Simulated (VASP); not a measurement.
```xyz
2
Lattice="0.0000 3.3275 3.3275 3.3275 0.0000 3.3275 3.3275 3.3275 0.0000" Properties=species:S:1:pos:R:3 pbc="T T T"
Sn     0.0000     0.0000     0.0000
Sn     1.6638     1.6638     1.6638
```

All values below come from optB86b-vdW, VASP's PBE PAW potentials (set 64) (plane waves; VASP). Settings: 520 eV cut-off, 10×10×10 Γ-centred mesh, first-order Methfessel-Paxton smearing of 0.10 eV, potentials Sn_d.

Question: Give the stress tensor in GPa (positive for a compressed cell).

Answer: 
```
-1.06   0.00   0.00
 0.00  -1.06   0.00
 0.00   0.00  -1.06
```
The pressure is its mean diagonal, -1.06 GPa.

The compound is Sn in the diamond structure, grey tin, stable below 13 °C. This cell is one point of a volume scan, at 1.03 of the reference volume.
